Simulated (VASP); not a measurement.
Computed with PBE GGA, VASP's PBE PAW potentials (set 64) (plane waves; VASP 6.6.1).

The input files of a VASP run:

INCAR:
```
ISMEAR=1
LORBIT=11   # lm-projected
LVHAR=T
SYSTEM=Al16S
NELM=100
DIPOL=0.5 0.5 0.5
LDIPOL=T
SIGMA=0.1
NELMIN=4
LREAL=F   # projection in real space or not
ALGO=Normal   # blocked Davidson
LCHARG=F
GGA=PE   # PBE
IDIPOL=3
LWAVE=F
EDIFF=1E-6   # SCF stop (eV)
PREC=Normal
ENCUT=400   # plane-wave cut-off (eV)
LASPH=T   # aspherical one-centre terms
```

POSCAR:
```
Al16S
5.7074360
  0.9999999792   0.0000000000   0.0000000000
  0.4999999023   0.8660254221   0.0000000000
  0.0000000000   0.0000000000   3.6690645263
Al S
16 1
Cart
  0.0000000000   0.0000000000   1.2024986850
  0.9999998922   0.8630925249   1.2051400622
  1.2474599668   0.4344791597   1.2051400622
  0.7525399041   0.4344791597   1.2051400622
  0.2492708691   0.1439166178   1.6241582918
  0.7507300812   0.1439166178   1.6241582918
  0.5000004314   0.5781930527   1.6241582918
  1.0000004210   0.5773505701   1.6116849738
  0.9999994496   0.2938864361   2.0278581334
  0.4999994605   0.2886748520   2.0638877439
  1.2454860375   0.7190817711   2.0278581334
  0.7545127759   0.7190817711   2.0278581334
  0.0000000000   0.0000000000   2.4119324193
  0.9999998929   0.8571383450   2.4707243983
  1.2423034957   0.4374562497   2.4707243983
  0.7576963746   0.4374562497   2.4707243983
  0.4999994605   0.2886748520   2.7625225889
```

**KPOINTS**
```
Automatic mesh
0
Gamma
5 5 1
0 0 0
```

POTCAR, in this order: Al S (PBE.64 set). Program: vasp_std. Read from the step before: WAVECAR.

Question: Estimate the energy per atom (σ→0), band gap (on the k-mesh).

Answer: 
The energy per atom (σ→0) is -3.698 eV/atom. The band gap (on the k-mesh) is none (metal, semimetal or under 0.01 eV).

OSZICAR:
```
       N       E                     dE             d eps       ncg     rms          rms(c)
DAV:   1    -0.628622192030E+02   -0.62862E+02   -0.65937E-04   492   0.111E-01    0.305E-02
DAV:   2    -0.628647925904E+02   -0.25734E-02   -0.14323E-02   516   0.502E-01    0.117E-01
DAV:   3    -0.628620163393E+02    0.27763E-02   -0.89143E-03   500   0.401E-01    0.348E-03
DAV:   4    -0.628620311805E+02   -0.14841E-04   -0.15504E-04   484   0.278E-02    0.539E-03
DAV:   5    -0.628620312553E+02   -0.74807E-07   -0.36777E-06   348   0.697E-03
   1 F= -.62862031E+02 E0= -.62859811E+02  d E =-.666111E-02
```

The cell is a thin slab with vacuum, built from Al (fcc): (111) face, S adsorbed.
